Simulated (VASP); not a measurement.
# Zr3Fe3Ru (Pm-3m) in VASP: reference runs

Reference runs on Zr3Fe3Ru: the cell as given.

All numbers are computed with VASP 6.6.1; they aren't measurements. Logs are shortened: lines on timing, memory, paths and dates and some standing lists are left out, and cuts for length are marked.

### 1 Starting point

Symmetry: Pm-3m, No. 221, cubic system. Conventional cell: a = 4.686 Å, b = 4.686 Å, c = 4.686 Å, α = 90.00°, β = 90.00°, γ = 90.00°. Around Zr (site symmetry 4/mmm) lie 4 Fe at 2.34 Å and 2 Ru at 2.34 Å. Fe (site symmetry 4/mmm) is surrounded by 4 Zr at 2.34 Å. Ru (site symmetry m-3m) is surrounded by 6 Zr at 2.34 Å.

The cell was built by a generator and needn't be a form met in nature.

### 2 Single point, PBE, collinear spin, ferromagnetic start

Contents of INCAR:

```
PREC     = Accurate       # precision mode
ENCUT    = 520            # plane-wave cutoff, eV
EDIFF    = 1E-7           # SCF threshold, eV
ISMEAR   = -1             # smearing method
SIGMA    = 0.05           # smearing width, eV
LREAL    = False          # projectors in reciprocal space
LASPH    = True           # aspherical terms in the spheres
NELM     = 100            # most SCF steps
ALGO     = Normal         # electronic algorithm
ISIF     = 2              # what is computed and relaxed
LWAVE    = False          # write WAVECAR
LCHARG   = False          # write CHGCAR
ISPIN    = 2              # spin polarisation
MAGMOM   = 0 0 0 3 3 3 1  # initial moments
LORBIT   = 11             # projections on sites
LMAXMIX  = 4              # l up to which the mixer works
GGA      = PE             # functional
NBANDS   = 50             # bands
```

Contents of KPOINTS:

```
Automatic mesh
0
Gamma
  6 6 6
```

Contents of POSCAR:

```
Zr3Fe3Ru
1.0
    4.6861410000      0.0000000000      0.0000000000
    0.0000000000      4.6861410000      0.0000000000
    0.0000000000      0.0000000000      4.6861410000
Zr Fe Ru
3 3 1
Direct
    0.5000000000      0.0000000000      0.0000000000
    0.0000000000      0.5000000000      0.0000000000
    0.0000000000      0.0000000000      0.5000000000
    0.0000000000      0.5000000000      0.5000000000
    0.5000000000      0.0000000000      0.5000000000
    0.5000000000      0.5000000000      0.0000000000
    0.0000000000      0.0000000000      0.0000000000
```

Potentials or basis: VASP PAW PBE potentials, release 64 (Zr_sv, Fe, Ru_pv).

The run is started by

```bash
$ cat potpaw_PBE.64/Zr_sv/POTCAR potpaw_PBE.64/Fe/POTCAR potpaw_PBE.64/Ru_pv/POTCAR > POTCAR
$ mpirun -np 1 vasp_std > vasp.out
```

OUTCAR:

```text
PREC = Accurate
   ENCUT = 520
   EDIFF = 1E-7
   ISMEAR = -1
   LREAL = False
   LASPH = True
   NELM = 100
   ISIF = 2
   ISPIN = 2
   LORBIT = 11
   GGA = PE

 ion  position               nearest neighbor table
   1  0.500  0.000  0.000-   5 2.34   6 2.34   7 2.34   5 2.34   6 2.34   7 2.34   3 3.31   2 3.31
                             2 3.31   2 3.31   3 3.31   3 3.31   3 3.31   2 3.31
   2  0.000  0.500  0.000-   4 2.34   6 2.34   7 2.34   4 2.34   7 2.34   6 2.34   3 3.31   1 3.31
                             3 3.31   1 3.31   3 3.31   1 3.31   3 3.31   1 3.31
   3  0.000  0.000  0.500-   4 2.34   5 2.34   7 2.34   7 2.34   4 2.34   5 2.34   2 3.31   2 3.31
                             2 3.31   1 3.31   2 3.31   1 3.31   1 3.31   1 3.31
   4  0.000  0.500  0.500-   2 2.34   3 2.34   2 2.34   3 2.34
   5  0.500  0.000  0.500-   1 2.34   3 2.34   1 2.34   3 2.34
   6  0.500  0.500  0.000-   1 2.34   2 2.34   1 2.34   2 2.34
   7  0.000  0.000  0.000-   1 2.34   2 2.34   3 2.34   3 2.34   2 2.34   1 2.34

  LATTYP: Found a simple cubic cell.
 ALAT       =     4.6861410000

  Lattice vectors:

 A1 = (   4.6861410000,   0.0000000000,   0.0000000000)
 A2 = (   0.0000000000,   4.6861410000,   0.0000000000)
 A3 = (   0.0000000000,   0.0000000000,   4.6861410000)

Analysis of symmetry for initial positions (statically):
=====================================================================
 Subroutine PRICEL returns:
 Original cell was already a primitive cell.

 Routine SETGRP: Setting up the symmetry group for a
 simple cubic supercell.

 Subroutine GETGRP returns: Found 48 space group operations
 (whereof 48 operations were pure point group operations)
 out of a pool of 48 trial point group operations.

The static configuration has the point symmetry O_h .

Analysis of symmetry for dynamics (positions and initial velocities):
=====================================================================
 Subroutine PRICEL returns:
 Original cell was already a primitive cell.

 Routine SETGRP: Setting up the symmetry group for a
 simple cubic supercell.

 Subroutine GETGRP returns: Found 48 space group operations
 (whereof 48 operations were pure point group operations)
 out of a pool of 48 trial point group operations.

The dynamic configuration has the point symmetry O_h .

Analysis of structural, dynamic, and magnetic symmetry:
=====================================================================
 Subroutine PRICEL returns:
 Original cell was already a primitive cell.

 Routine SETGRP: Setting up the symmetry group for a
 simple cubic supercell.

 Subroutine GETGRP returns: Found 48 space group operations
 (whereof 48 operations were pure point group operations)
 out of a pool of 48 trial point group operations.

The overall configuration has the point symmetry O_h .

 Subroutine INISYM returns: Found 48 space group operations
 (whereof 48 operations are pure point group operations),
 and found     1 'primitive' translations

----------------------------------------------------------------------------------------

                                     Primitive cell

  volume of cell :     102.9073

  direct lattice vectors                    reciprocal lattice vectors
     4.686141000  0.000000000  0.000000000     0.213395201  0.000000000  0.000000000
     0.000000000  4.686141000  0.000000000     0.000000000  0.213395201  0.000000000
     0.000000000  0.000000000  4.686141000     0.000000000  0.000000000  0.213395201

  length of vectors
     4.686141000  4.686141000  4.686141000     0.213395201  0.213395201  0.213395201

  position of ions in fractional coordinates (direct lattice)
     0.500000000  0.000000000  0.000000000
     0.000000000  0.500000000  0.000000000
     0.000000000  0.000000000  0.500000000
     0.000000000  0.500000000  0.500000000
     0.500000000  0.000000000  0.500000000
     0.500000000  0.500000000  0.000000000
     0.000000000  0.000000000  0.000000000

  ion indices of the primitive-cell ions
   primitive index   ion index
                 1           1
                 2           2
                 3           3
                 4           4
                 5           5
[... 52 lines left out ...]
   number of dos      NEDOS =    301   number of ions     NIONS =      7
   total plane-waves  NPLWV =  46656
   dimension x,y,z NGX =    36 NGY =   36 NGZ =   36
   dimension x,y,z NGXF=    72 NGYF=   72 NGZF=   72
   ions per type =               3   3   1
   NGX,Y,Z   is equivalent  to a cutoff of  12.77, 12.77, 12.77 a.u.
   NGXF,Y,Z  is equivalent  to a cutoff of  25.54, 25.54, 25.54 a.u.
 SYSTEM =  unknown system
   PREC   = accura    normal or accurate (medium, high low for compatibility)
   ISTART =      0    job   : 0-new  1-cont  2-samecut
   ICHARG =      2    charge: 1-file 2-atom 10-const
   ISPIN  =      2    spin polarized calculation?
   LNONCOLLINEAR =      F non collinear calculations
   LSORBIT =      F    spin-orbit coupling
   LASPH  =      T    aspherical Exc in radial PAW
   ENCUT  =  520.0 eV  38.22 Ry    6.18 a.u.   8.71  8.71  8.71*2*pi/ulx,y,z
   NELM   =    100;   NELMIN=  2; NELMDL= -5     # of ELM steps
   EDIFF  = 0.1E-06   stopping-criterion for ELM
   LREAL  =      F    real-space projection
   EDIFFG = 0.1E-05   stopping-criterion for IOM
   NSW    =      0    number of steps for IOM
   IBRION =     -1    ionic relax: 0-MD 1-quasi-New 2-CG
   NFREE  =      0    steps in history (QN), initial steepest desc. (CG)
   ISIF   =      2    stress and relaxation
   ISYM   =      2    0-nonsym 1-usesym 2-fastsym
   POTIM  = 0.5000    time-step for ionic-motion
   TEBEG  =    0.0;   TEEND  =   0.0 temperature during run
   PSTRESS=    0.0 pullay stress
   NELECT =      74.0000    total number of electrons
   NUPDOWN=      -1.0000    fix difference up-down
   EMIN   =  10.00;   EMAX   =-10.00  energy-range for DOS
   EFERMI =   0.00;   METHOD = LEGACY
   ISMEAR =    -1;   SIGMA  =   0.05  broadening in eV -4-tet -1-fermi 0-gaus
   EFERMI_NEDOS =   21; number of points for ismear=-14 and -15
   IALGO  =     38    algorithm
   IMIX   =      4    mixing-type and parameters
     AMIX     =   0.40;   BMIX     =  1.00
     AMIX_MAG =   1.60;   BMIX_MAG =  1.00
  volume/ion in A,a.u.               =      14.70        99.21
  Fermi-wavevector in a.u.,A,eV,Ry     =   1.466685  2.771632 29.268357  2.151164
  Thomas-Fermi vector in A             =   2.582393
   LORBIT       =     11    0 simple, 1 ext, 2 COOP (PROOUT), +10 PAW based schemes
   GGA     = PE    functional components
   LHFCALC =     F    Hartree Fock is set to
   AEXX    =    0.0000 exact exchange contribution
   IVDW    =     0    specifies the selected vdW correction
   LEPSILON=     F    determine dielectric tensor
   LRPA    =     F    only Hartree local field effects (RPA)
 spin polarized calculation
  energy-cutoff  :      520.00
  volume of cell :      102.91
 maximum number of plane-waves:      2800
 NGX is ok and might be reduce to    36
   NGX = 17   NGY = 17   NGZ = 17

 number of electron      74.0000000 magnetization      10.0000000

 number of electron      73.9999983 magnetization       1.6929360

 Free energy of the ion-electron system (eV)
  ---------------------------------------------------
  ext. energy  EPLUGINS =         0.00000000
  ---------------------------------------------------
  free energy    TOTEN  =       -49.03108038 eV

  energy without entropy =      -48.97846222  energy(sigma->0) =      -49.00477130

 E-fermi :   9.6201     XC(G=0): -12.4826

 val. band max:        9.6192146592   @ k =   0.5000   0.5000   0.3333
 cond. band min:       9.6379635222   @ k =   0.3333   0.3333   0.1667
 fundamental gap:      0.0187488630
 Fermi energy:         9.6201470243

 spin component 1

 k-point     1 :       0.0000    0.0000    0.0000
  band No.  band energies     occupation
      1     -38.3016      1.00000
      2     -38.2161      1.00000
      3     -38.2161      1.00000
      4     -33.0077      1.00000
      5     -33.0077      1.00000
      6     -33.0077      1.00000
[... 1029 lines left out ...]
     48      11.6272      0.00000
     49      12.2580      0.00000
 Fermi energy:         9.6201470243

 spin component 2

 k-point     1 :       0.0000    0.0000    0.0000
  band No.  band energies     occupation
      1     -38.3752      1.00000
      2     -38.2893      1.00000
      3     -38.2893      1.00000
      4     -33.0183      1.00000
      5     -33.0183      1.00000
      6     -33.0183      1.00000
[... 1029 lines left out ...]
     48      11.9481      0.00000
     49      12.1383      0.00000
 [bands above 49 left out]

------------------------ aborting loop because EDIFF is reached ----------------------------------------

  FORCE on cell =-STRESS in cart. coord.  units (eV):
  Direction    XX          YY          ZZ          XY          YZ          ZX
  --------------------------------------------------------------------------------------
  -------------------------------------------------------------------------------------
  Total       32.7730763     32.7730763     32.7730763     -0.0000000     -0.0000000      0.0000000
  in kB      510.2484987    510.2484987    510.2484987     -0.0000000     -0.0000000      0.0000000
  external PRESSURE =     510.2484987 kB  Pullay stress =       0.0000000 kB

 VOLUME and BASIS-vectors are now :
 -----------------------------------------------------------------------------
  energy-cutoff  :      520.00
  volume of cell :      102.91
      direct lattice vectors                 reciprocal lattice vectors
     4.686141000  0.000000000  0.000000000     0.213395201  0.000000000  0.000000000
     0.000000000  4.686141000  0.000000000     0.000000000  0.213395201  0.000000000
     0.000000000  0.000000000  4.686141000     0.000000000  0.000000000  0.213395201

 POSITION                                       TOTAL-FORCE (eV/Angst)
 -----------------------------------------------------------------------------------
      2.34307      0.00000      0.00000         0.000000      0.000000      0.000000
      0.00000      2.34307      0.00000         0.000000      0.000000      0.000000
      0.00000      0.00000      2.34307         0.000000      0.000000      0.000000
      0.00000      2.34307      2.34307         0.000000      0.000000      0.000000
      2.34307      0.00000      2.34307         0.000000      0.000000      0.000000
      2.34307      2.34307      0.00000         0.000000      0.000000      0.000000
      0.00000      0.00000      0.00000         0.000000      0.000000      0.000000
 -----------------------------------------------------------------------------------
    total drift:                                0.000000     -0.000000     -0.000000

  FREE ENERGIE OF THE ION-ELECTRON SYSTEM (eV)
  ---------------------------------------------------
  free  energy   TOTEN  =       -49.0310803849 eV

  energy  without entropy=      -48.9784622241  energy(sigma->0) =      -49.00477130

 total charge

# of ion       s       p       d       tot
------------------------------------------
    1        2.312   5.993   2.272  10.576
    2        2.312   5.993   2.272  10.576
    3        2.312   5.993   2.272  10.576
    4        0.472   0.323   6.711   7.505
    5        0.472   0.323   6.711   7.505
    6        0.472   0.323   6.711   7.505
    7        0.526   6.224   6.845  13.596
--------------------------------------------------
tot          8.878  25.169  33.793  67.841

 magnetization (x)

# of ion       s       p       d       tot
------------------------------------------
    1       -0.005  -0.001  -0.129  -0.135
    2       -0.005  -0.001  -0.129  -0.135
    3       -0.005  -0.001  -0.129  -0.135
    4       -0.008  -0.014   0.760   0.739
    5       -0.008  -0.014   0.760   0.739
    6       -0.008  -0.014   0.760   0.739
    7       -0.008  -0.010  -0.005  -0.023
--------------------------------------------------
tot         -0.047  -0.054   1.890   1.789
```

Run time: 3.9 min. Hardware: 1 thread of Intel Xeon Platinum 8488C (Sapphire Rapids), shared host; peak memory 0.34 GiB.

Results:

| Item | Value |
| --- | --- |
| Free energy | -49.0311 eV |
| Pressure | 51.0 GPa |
| Band gap on the k mesh | none (metal or under the smearing width) |
| Net moment | 1.69 μB per cell |
| Site moments | Zr -0.14; Fe +0.74; Ru -0.02 μB |
| Valence electrons inside the program's atomic spheres | Zr 10.58; Fe 7.50; Ru 13.60 |

Caveat: the pressure on the cell as given is tens of GPa.
